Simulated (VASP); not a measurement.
Output of a VASP run:

### OSZICAR
```
       N       E                     dE             d eps       ncg     rms          rms(c)
DAV:   1     0.228125429119E+03    0.22813E+03   -0.11023E+04  1090   0.121E+03
DAV:   2     0.138283248237E+01   -0.22674E+03   -0.22515E+03  1034   0.459E+02
DAV:   3    -0.139908271941E+02   -0.15374E+02   -0.15085E+02  1439   0.128E+02
DAV:   4    -0.144087420247E+02   -0.41791E+00   -0.41424E+00  1520   0.214E+01
DAV:   5    -0.144167322624E+02   -0.79902E-02   -0.79885E-02  1571   0.293E+00    0.679E+00
DAV:   6    -0.128291051486E+02    0.15876E+01   -0.64242E+00  1377   0.240E+01    0.158E+00
DAV:   7    -0.127977432887E+02    0.31362E-01   -0.15823E-01  1407   0.469E+00    0.926E-01
DAV:   8    -0.127861024991E+02    0.11641E-01   -0.39405E-02  1432   0.243E+00    0.219E-01
DAV:   9    -0.127859279745E+02    0.17452E-03   -0.23806E-03  1271   0.723E-01    0.521E-02
DAV:  10    -0.127859351215E+02   -0.71470E-05   -0.20686E-04  1381   0.177E-01    0.225E-02
DAV:  11    -0.127859317491E+02    0.33724E-05   -0.42320E-05  1320   0.977E-02    0.654E-03
DAV:  12    -0.127859312975E+02    0.45157E-06   -0.14709E-05  1382   0.416E-02    0.430E-03
DAV:  13    -0.127859309496E+02    0.34793E-06   -0.33869E-06  1018   0.195E-02
   1 F= -.12785931E+02 E0= -.12780497E+02  d E =-.108687E-01
```

File OUTCAR:
```
------------------------ aborting loop because EDIFF is reached ----------------------------------------
  FORCE on cell =-STRESS in cart. coord.  units (eV):
  Direction    XX          YY          ZZ          XY          YZ          ZX
  --------------------------------------------------------------------------------------
  Total       -1.7264419     -1.7264419     -1.7264419      0.0000000      0.0000000      0.0000000
  in kB      -50.4023072    -50.4023072    -50.4023072      0.0000000      0.0000000      0.0000000
  external PRESSURE =     -50.4023072 kB  Pullay stress =       0.0000000 kB
  volume of cell :       54.88
      direct lattice vectors                 reciprocal lattice vectors
     0.000000000  3.016204000  3.016204000    -0.165771281  0.165771281  0.165771281
     3.016204000  0.000000000  3.016204000     0.165771281 -0.165771281  0.165771281
     3.016204000  3.016204000  0.000000000     0.165771281  0.165771281 -0.165771281
  FREE ENERGIE OF THE ION-ELECTRON SYSTEM (eV)
  ---------------------------------------------------
  free  energy   TOTEN  =       -12.7859309496 eV

  energy  without entropy=      -12.7750622071  energy(sigma->0) =      -12.78049658
```
(Selected blocks of OUTCAR.)

### POSCAR
```
ScBi
1
    0.0000000000     3.0162040000     3.0162040000
    3.0162040000     0.0000000000     3.0162040000
    3.0162040000     3.0162040000     0.0000000000
Sc Bi
1 1
Direct
  0.5000000000   0.5000000000   0.5000000000
  0.0000000000   0.0000000000   0.0000000000
```

Question: Write an INCAR and KPOINTS that could have produced this output.

Answer: This is not unique; one that fits is the input of the run itself, LDA (Ceperley-Alder, Perdew-Zunger), plane waves, VASP's LDA PAW potentials (set 64).

### KPOINTS
```
Automatic mesh
0
Gamma
8 8 8
0 0 0
```

**INCAR**
```
! general
SYSTEM =ScBi
PREC   =Accurate
ENCUT  =300   ! plane-wave cut-off (eV)
LREAL  =.False.
LASPH  =.True.   ! aspherical one-centre terms

! electronic loop
EDIFF  =1E-6
NELM   =100
ALGO   =Normal   ! blocked Davidson
LMAXMIX=4   ! l cut-off of mixed one-centre charges

! smearing
ISMEAR =0   ! Gaussian
SIGMA  =0.2   ! width (eV)

! ions
ISIF   =2   ! forces and stress, cell fixed

! output
LWAVE  =.False.
LCHARG =.False.
```

POTCAR, in this order: Sc_sv Bi_d (LDA.64 set). Program: vasp_std.

At this cut-off the stress carries a Pulay error, which pulls relaxed volumes low.

The structure comes from a computed database's ScBi entry (Fm-3m); how it stands against other phases isn't given here. The cell was not relaxed at this level, and its volume differs by -5.9 % from the start's.
